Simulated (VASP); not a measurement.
Input:

```xyz
1
Lattice="0.0000 1.7598 1.7598 1.7598 0.0000 1.7598 1.7598 1.7598 0.0000" Properties=species:S:1:pos:R:3 pbc="T T T"
Cu     0.0000     0.0000     0.0000
```

Method: LDA (Ceperley-Alder, Perdew-Zunger), VASP's LDA PAW potentials (set 64) (plane waves; VASP). Run with 480 eV cut-off, 22×22×22 Γ-centred mesh, first-order Methfessel-Paxton smearing of 0.10 eV, potentials Cu.

Each row applies one change to this cell, which was relaxed at other settings and keeps the small stress of the first row; at a fixed cut-off the stress holds a Pulay part, so it need not integrate to ΔE exactly. Stress is in GPa, positive when the cell is compressed.

```csv
change,ΔE (meV/atom),σxx,σyy,σzz,"largest shear component, with its sign (GPa)",largest force (eV/Å)
none,0.0,0.32,0.32,0.32,0.00,0.000
biaxial strain of +0.5 % in the xy plane,0.2,-1.61,-1.61,-1.31,0.00,0.000
biaxial strain of -0.5 % in the xy plane,1.2,2.40,2.40,1.99,0.00,0.000
biaxial strain of +1.0 % in the xy plane,1.6,-3.42,-3.42,-2.87,0.00,0.000
biaxial strain of -1.0 % in the xy plane,3.9,4.59,4.59,3.77,0.00,0.000
biaxial strain of +1.5 % in the xy plane,?,?,?,?,?,?
biaxial strain of -1.5 % in the xy plane,8.0,6.88,6.88,5.68,0.00,0.000
biaxial strain of +2.0 % in the xy plane,8.1,-6.81,-6.81,-5.64,0.00,0.000
biaxial strain of -2.0 % in the xy plane,13.7,9.30,9.30,7.68,0.00,0.000
biaxial strain of +2.5 % in the xy plane,13.1,-8.39,-8.39,-6.89,0.00,0.000
biaxial strain of -2.5 % in the xy plane,?,?,?,?,?,?
biaxial strain of +3.0 % in the xy plane,19.2,-9.83,-9.83,-8.12,0.00,0.000
biaxial strain of -3.0 % in the xy plane,30.0,14.53,14.53,12.04,0.00,0.000
```

Q: What belongs in the gaps?

A: 
- biaxial strain of +1.5 % in the xy plane, ΔE (meV/atom): 4.3
- biaxial strain of +1.5 % in the xy plane, σxx: -5.15
- biaxial strain of +1.5 % in the xy plane, σyy: -5.15
- biaxial strain of +1.5 % in the xy plane, σzz: -4.32
- biaxial strain of +1.5 % in the xy plane, largest shear component, with its sign (GPa): 0.00
- biaxial strain of +1.5 % in the xy plane, largest force (eV/Å): 0.000
- biaxial strain of -2.5 % in the xy plane, ΔE (meV/atom): 21.1
- biaxial strain of -2.5 % in the xy plane, σxx: 11.86
- biaxial strain of -2.5 % in the xy plane, σyy: 11.86
- biaxial strain of -2.5 % in the xy plane, σzz: 9.79
- biaxial strain of -2.5 % in the xy plane, largest shear component, with its sign (GPa): 0.00
- biaxial strain of -2.5 % in the xy plane, largest force (eV/Å): 0.000

Failed runs are left out, and for metals the shear rows, which the mesh's noise covers.

The compound is Cu in the fcc structure.
